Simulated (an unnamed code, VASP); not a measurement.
## One calculation of Al4W3C4 (an interface model), two programs

The input INCAR:

```
ALGO = Fast
DIPOL = 0.5 0.5 0.462
EDIFF = 1E-6
ENCUT = 520
GGA = PE
IDIPOL = 3
ISIF = 2
ISMEAR = 1
IVDW = 12
LASPH = True
LCHARG = False
LDIPOL = True
LREAL = False
LWAVE = False
NBANDS = 46
NELM = 100
PREC = Accurate
SIGMA = 0.1
```

File KPOINTS:

```
k-points
0
Gamma
  15 15 1
```

File POSCAR:

```
Al4W3C4
1.0
    1.4602435473      2.5292160153      0.0000000000
   -2.9204870946      0.0000000000      0.0000000000
    0.0000000000      0.0000000000     28.5828597884
C W Al
4 3 4
Direct
    0.6666666667      0.3333333333      0.2099160142
    0.6666666667      0.3333333333      0.3013825742
    0.6666666667      0.3333333333      0.3996603842
    0.6666666667      0.3333333333      0.4972140473
    0.0000000000      0.0000000000      0.2482017344
    0.0000000000      0.0000000000      0.3498770085
    0.0000000000      0.0000000000      0.4492800595
    0.3333333333      0.6666666667      0.5359819038
    0.0000000000      1.0000000000      0.6161404051
    0.6666666667      0.3333333333      0.6949455205
    0.3333333333      0.6666666667      0.7758730563
```

Input for the unnamed code:

```yaml
crystal:
  lattice:
    - [1.4602435473, 2.5292160153, 0.0]
    - [-2.9204870946, 0.0, 0.0]
    - [0.0, 0.0, 28.5828597884]
  atoms:
    - { symbol: C, position: [0.6666666667, 0.3333333333, 0.2099160142] }
    - { symbol: W, position: [0.0, 0.0, 0.2482017344] }
    - { symbol: C, position: [0.6666666667, 0.3333333333, 0.3013825742] }
    - { symbol: W, position: [0.0, 0.0, 0.3498770085] }
    - { symbol: C, position: [0.6666666667, 0.3333333333, 0.3996603842] }
    - { symbol: W, position: [0.0, 0.0, 0.4492800595] }
    - { symbol: C, position: [0.6666666667, 0.3333333333, 0.4972140473] }
    - { symbol: Al, position: [0.3333333333, 0.6666666667, 0.5359819038] }
    - { symbol: Al, position: [0.0, 1.0, 0.6161404051] }
    - { symbol: Al, position: [0.6666666667, 0.3333333333, 0.6949455205] }
    - { symbol: Al, position: [0.3333333333, 0.6666666667, 0.7758730563] }
basis:
  ecutwfc: 420
kpoints:
  mp_grid: { grid: [15, 15, 1] }
hamiltonian:
  xc: pbe
  dispersion: d3bj
  pseudopotentials: { kind: paw, paw: { folder: soft_1 } }
scf:
  occupations: { method: methfessel_paxton, width: 0.1 }
  n_extra_bands: 12
  max_iter: 160
output:
  forces: true
  eigenvalues: true
  write_density: true
  write_potential: true
  elf: true
  volumetric_format: npy
efield:
  axis: 3
  dipole_correction: true
```

Alike in both runs: task single point; functional PBE; dispersion D3(BJ); k mesh 15 × 15 × 1; occupations methfessel-paxton of order 1, width 0.1 eV; no spin polarisation.

|  | VASP | unnamed code |
| --- | --- | --- |
| version | VASP 6.6.1 | unnamed code |
| potentials or method | VASP PAW PBE potentials, release 64 (C, W_sv, Al) | scalar-relativistic, plane waves, PAW |
| plane-wave cutoff (eV) | 520 | 420 |
| valence electrons in the cell | 70 | 70 |

The unnamed code gave:

- gap on the k mesh at the Fermi level (eV): none
- rms of the force components (eV/Å): 0.038

Problem. What did VASP give for the same quantities?

Solution. gap on the k mesh at the Fermi level (eV): none; rms of the force components (eV/Å): 0.040.

A gap of «none» marks a metal or a gap that the smearing closes. The unnamed code warned: «vacuum_density_over_bound».

Spin-orbit coupling is left out, which matters for the levels of W.

How long it took:

- unnamed code: 9 s of wall time on 4 threads of an Intel Xeon 6975P-C (Granite Rapids), started by `dft run input.yaml --threads 4 --pin off --max-ram 10240MiB --backend cpu --events-out ev --progress --plain --runs-dir out`.

Each time is that of a single run on a shared host, so it is rough. A run may also have computed things that aren't shown. The unnamed code was a development build. These times show the scale of the cost.
